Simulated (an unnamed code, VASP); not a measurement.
# SnSe2: VASP beside the unnamed code, part 2 of 2

Aim: how closely do two programs agree when they are given the same cell, functional and k mesh? Of the first pair: The structure shown is the start of the unnamed-code relaxation below; VASP solves that cell, so the two are compared at the walk's first step.

VASP 6.6.1 and the unnamed code.

So far: The starting structure; the unnamed code: relaxation, r2SCAN with D3(BJ); VASP: single point, r2SCAN with D3(BJ), start cell, pair 1.

### 3. VASP: single point, r2SCAN with D3(BJ), start cell, pair 1 (continued)

Level of this step: r2SCAN with D3(BJ); plane waves and PAW (Se, Sn_d) (VASP).

Numbers of over 12 decimals in the logs are rounded to 6 here.

OUTCAR, selected parts (step 3):

```text
ion  position               nearest neighbor table
   1  0.333  0.667  0.000-   3 2.70   3 2.70   3 2.70
   2  0.667  0.333  0.518-   3 2.70   3 2.70   3 2.70
   3  0.000  0.000  0.259-   2 2.70   1 2.70   1 2.70   2 2.70   2 2.70   1 2.70

  LATTYP: Found a hexagonal cell.
 ALAT       =     3.7900000000
 C/A-ratio  =     1.6200527704

 Subroutine GETGRP returns: Found 12 space group operations
 (whereof  6 operations were pure point group operations)

The static configuration has the point symmetry C_3v.
 The point group associated with its full space group is D_3d.

 Found     35 irreducible k-points:

   k-points           NKPTS =     35   k-points in BZ     NKDIM =     35   number of bands    NBANDS=     19

   dimension x,y,z NGX =    28 NGY =   28 NGZ =   42
   dimension x,y,z NGXF=    56 NGYF=   56 NGZF=   84

   ENCUT  =  440.0 eV  32.34 Ry    5.69 a.u.   6.48  6.48 10.50*2*pi/ulx,y,z

   NELECT =      26.0000    total number of electrons

 k-points in reciprocal lattice and weights: Automatic mesh
   0.00000000  0.00000000  0.00000000       0.004
   0.12500000  0.00000000  0.00000000       0.023
   0.25000000  0.00000000  0.00000000       0.023
   0.37500000  0.00000000  0.00000000       0.023
   0.50000000  0.00000000  0.00000000       0.012
   0.12500000  0.12500000  0.00000000       0.023
   0.25000000  0.12500000  0.00000000       0.047
   0.37500000  0.12500000  0.00000000       0.047
   0.25000000  0.25000000  0.00000000       0.023
[...]
0.25000000  0.25000000  0.50000000       0.023
   0.37500000  0.25000000  0.50000000       0.023

 average (electrostatic) potential at core
       1 -57.7032       2 -57.7032       3-108.2752

 E-fermi :   4.5043

 k-point     1 :       0.0000    0.0000    0.0000
  band No.  band energies     occupation
    ...
      9       3.4633      2.00000
     10       3.4633      2.00000
     11       3.7088      2.00000
     12       3.7088      2.00000
     13       3.8942      2.00000
     14       5.5263      0.00000
     15       7.6860      0.00000
     16       9.1518      0.00000
     17       9.1518      0.00000
     18      12.6962      0.00000
    ...

 k-point     2 :       0.1250    0.0000    0.0000
  band No.  band energies     occupation
    ...
      9       2.0037      2.00000
     10       2.8762      2.00000
     11       2.9259      2.00000
     12       3.9556      2.00000
     13       3.9736      2.00000
     14       6.4746      0.00000
     15       8.2902      0.00000
     16       8.9709      0.00000
     17       9.4187      0.00000
     18      12.2619      0.00000
    ...

 k-point     3 :       0.2500    0.0000    0.0000
  band No.  band energies     occupation
    ...
      9       0.4007      2.00000
     10       1.6311      2.00000
     11       2.1474      2.00000
     12       3.7343      2.00000
     13       3.9422      2.00000
     14       6.3206      0.00000
     15       8.4758      0.00000
     16       9.7621      0.00000
     17      10.1203      0.00000
     18      11.0119      0.00000
    ...

 Edisp (eV)   -0.51433

  Total       0.70627     0.70627     0.13983     0.00000     0.00000     0.00000
  in kB      14.81503    14.81503     2.93318     0.00000     0.00000     0.00000
  external pressure =       10.85 kB  Pullay stress =        0.00 kB

  energy-cutoff  :      440.00
  volume of cell :       76.38
      direct lattice vectors                 reciprocal lattice vectors
     3.790000000  0.000000000  0.000000000     0.263852243  0.152335176  0.000000000
    -1.895000000  3.282236000  0.000000000     0.000000000  0.304670353  0.000000000
     0.000000000  0.000000000  6.140000000     0.000000000  0.000000000  0.162866450

 POSITION                                       TOTAL-FORCE (eV/Angst)
 -----------------------------------------------------------------------------------
      0.00000      2.18816      0.00000        -0.000000      0.000000      0.087920
      1.89500      1.09408      3.18000         0.000000     -0.000000     -0.087920
      0.00000      0.00000      1.59000         0.000000      0.000000      0.000000
 -----------------------------------------------------------------------------------
    total drift:                               -0.000000     -0.000343     -0.000546

  FREE ENERGIE OF THE ION-ELECTRON SYSTEM (eV)
  ---------------------------------------------------
  free  energy   TOTEN  =       -55.1094530791 eV

  energy  without entropy=      -55.1094530791  energy(sigma->0) =      -55.10945308

 total charge
# of ion       s       p       d       tot
------------------------------------------
    1        1.482   2.363   0.029   3.875
    2        1.482   2.363   0.029   3.875
    3        1.019   1.061  10.110  12.190
--------------------------------------------------
tot          3.984   5.788  10.168  19.939

[... 3 further parts left out ...]
```

The run ends at a pressure of 1.09 GPa, with forces up to 0.088 eV/Å.

### 4. Differences

Known differences besides the potentials themselves: VASP keeps PBE cores, the unnamed code makes them for the functional; fixed occupations in the unnamed code, narrow Gaussian smearing in VASP; the data sets hold 46 valence electrons in the unnamed code (on its default PAW (the set named soft_2) files) and 26 in VASP; the cutoff is 500 eV in the unnamed code and 440 eV in VASP. Total energies have different zeros and are not compared.

Forces (eV/Å; atoms numbered as in POSCAR):

| atom | unnamed code x, y, z | VASP x, y, z |
| --- | --- | --- |
| Se1 | 0.000, 0.000, 0.101 | 0.000, 0.000, 0.088 |
| Se2 | 0.000, 0.000, -0.101 | 0.000, 0.000, -0.088 |
| Sn3 | 0.000, 0.000, 0.000 | 0.000, 0.000, 0.000 |

The forces differ by 6.3 meV/Å r.m.s., which is 15.1 % of the r.m.s. force of 0.041 eV/Å (both taken over all components).

### 5. The unnamed code: relaxation, r2SCAN with D3(BJ)

This run makes the geometry at which the two programs are then compared. The cell compared in this pair holds 78.02 Å³, against 76.38 Å³ for the pair before.

The structure compared here is the end of the unnamed-code relaxation.

This is the run of step 2 again, met here at its other cell.

### 6. VASP: single point, r2SCAN with D3(BJ), cell relaxed in part, pair 2

The same cell, functional and mesh now go to VASP, with its own data sets.

INCAR

```
SYSTEM = SnSe2
PREC = Accurate
ENCUT = 550
EDIFF = 1E-06
NELM = 120
ISMEAR = 0
SIGMA = 0.01
LREAL = .FALSE.
ALGO = Normal
METAGGA = R2SCAN
IVDW = 12
VDW_S6 = 1
VDW_S8 = 0.78981345
VDW_A1 = 0.49484001
VDW_A2 = 5.73083694
LASPH = .TRUE.
NBANDS = 19
LORBIT = 11
LWAVE = .FALSE.
LCHARG = .FALSE.
ISIF = 2
GGA_COMPAT = .FALSE.
EFERMI = MIDGAP
LMIXTAU = .TRUE.
KPAR = 2
```

POSCAR

```
SnSe2
1.0
    3.7900000000      0.0000000000      0.0000000000
   -1.8950000000      3.2822362803      0.0000000000
    0.0000000000      0.0000000000      6.2717927695
Se Sn
2 1
Direct
    0.3333333333      0.6666666667      0.0063209176
    0.6666666667      0.3333333333      0.5115943918
    0.0000000000      0.0000000000      0.2589576547
```

KPOINTS

```
Automatic mesh
0
Gamma
8 8 4
0 0 0
```

PAW data sets: Se and Sn_d (PBE family, release 64).

Run with:

```console
$ mpirun -np 2 vasp_std
```

What it wrote:

```text
[banner, memory and clock lines left out]
running    2 mpi-ranks, on    1 nodes
[...]
[... a notice as in an earlier step ...]

 LDA part: xc-table for (None), standard interpolation
 POSCAR, INCAR and KPOINTS ok, starting setup
[...]
entering main loop
       N       E                     dE             d eps       ncg     rms          rms(c)
DAV:   1     0.167271343008E+03    0.16727E+03   -0.13215E+04  1336   0.170E+03
DAV:   2    -0.339433099307E+02   -0.20121E+03   -0.19492E+03  1414   0.400E+02
DAV:   3    -0.582173449622E+02   -0.24274E+02   -0.23489E+02  1617   0.125E+02
DAV:   4    -0.590317754837E+02   -0.81443E+00   -0.81313E+00  1563   0.235E+01
[...]
DAV:  19    -0.546134485312E+02   -0.43778E-04   -0.71705E-05  1333   0.805E-02    0.118E-02
DAV:  20    -0.546134474960E+02    0.10352E-05   -0.52291E-06  1527   0.156E-02    0.135E-02
DAV:  21    -0.546134466960E+02    0.79995E-06   -0.13285E-06   739   0.116E-02
   1 F= -.55116179E+02 E0= -.55116179E+02  d E =0.000000E+00
```

Hardware: 2 MPI ranks of Intel Xeon Platinum 8375C at 2.90GHz (Ice Lake), shared host.

Parts of OUTCAR (step 6):

```text
 Edisp (eV)   -0.50273

  Total       0.63454     0.63454     0.03925    -0.00000     0.00000     0.00000
  in kB      13.03080    13.03080     0.80598    -0.00000     0.00000     0.00000
  external pressure =        8.96 kB  Pullay stress =        0.00 kB

 POSITION                                       TOTAL-FORCE (eV/Angst)
 -----------------------------------------------------------------------------------
     -0.00000      2.18816      0.03964        -0.000000      0.000000     -0.016536
      1.89500      1.09408      3.20861         0.000000      0.000000      0.016536
      0.00000      0.00000      1.62413        -0.000000      0.000000     -0.000000
 -----------------------------------------------------------------------------------
    total drift:                                0.000000      0.000000      0.000323

  FREE ENERGIE OF THE ION-ELECTRON SYSTEM (eV)
  ---------------------------------------------------
  free  energy   TOTEN  =       -55.1161785168 eV

  energy  without entropy=      -55.1161785168  energy(sigma->0) =      -55.11617852

[... 1 part as in an earlier step ...]

[... 2 further parts left out ...]
[key lines of the parts left out:]
E-fermi :   4.2550
```

The run ends at a pressure of 0.90 GPa, with forces up to 0.017 eV/Å.

### 7. Side by side

What differs besides the data sets and the points named for the pairs above, as far as they apply: the data sets hold 46 valence electrons in the unnamed code (on its default PAW (the set named soft_2) files) and 26 in VASP; the cutoff is 500 eV in the unnamed code and 550 eV in VASP; the unnamed code's pressure holds a Pulay correction, VASP's none. Total energies have different zeros and are not compared.

Both answers:

| quantity | unnamed code | VASP | difference |
| --- | --- | --- | --- |
| pressure (GPa) | 0.84 | 0.90 | -0.05 |
| gap on the k mesh (eV) | 0.987 | 0.991 | -0.004 |

The largest component of a force difference here is 14 meV/Å. A gap on the mesh is an upper bound, since the band edges may lie between its points.

### 8. What came out

| Property | Result |
| --- | --- |
| r.m.s. force difference (single point, r2SCAN with D3(BJ), start cell, pair 1) | 6.3 meV/Å |
| difference in gap on the k mesh (single point, r2SCAN with D3(BJ), cell relaxed in part, pair 2) | -0.0039 eV |
| r.m.s. force difference (single point, r2SCAN with D3(BJ), cell relaxed in part, pair 2) | 6.5 meV/Å |

In words: The r.m.s. force difference is 6.5 meV/Å (single point, r2SCAN with D3(BJ), cell relaxed in part, pair 2), within the 12 meV/Å picked in this series as the mark of a large difference. The data sets hold unlike numbers of valence electrons (46 in the unnamed code and 26 in VASP), so part of the differences may come from the potentials. How closely two codes agree says nothing of how well the functional describes the real material.

[Lines on the potential files, build, host, timing and source positions are cut from VASP's logs without a mark.]

[Logs are printed without paths, hosts, clocks, repeated set-up lines and the standing remarks that a program may print on its own settings, such as how far it seeks lower states.]

[Hosts, paths, dates, database ids (printed as entryN), source tags and the programs' standing remarks are cut or masked in the printed files.]

[VASP runs that did not converge can be left out without a line of their own.]
